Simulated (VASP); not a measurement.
These are PBE GGA with D3 dispersion (Becke-Johnson damping), VASP's PBE PAW potentials (set 64) (plane waves; VASP) values and carry that method's errors.

Gaps are without spin-orbit coupling.

| Item | Value |
|---|---|
| volume per atom | 17.23 Å³/atom |
| band gap (over mesh and band path) | 0.78 eV |
| smallest direct gap (over mesh and band path) | 1.71 eV |

**Question.** Which relaxed crystal gives these values?
A) KF, Fm-3m (225)
B) AlN, P6_3mc (186)
C) SrTe, Fm-3m (225)
D) MoS2, P6_3/mmc (194)

**Answer.** D, MoS2, P6_3/mmc (194)
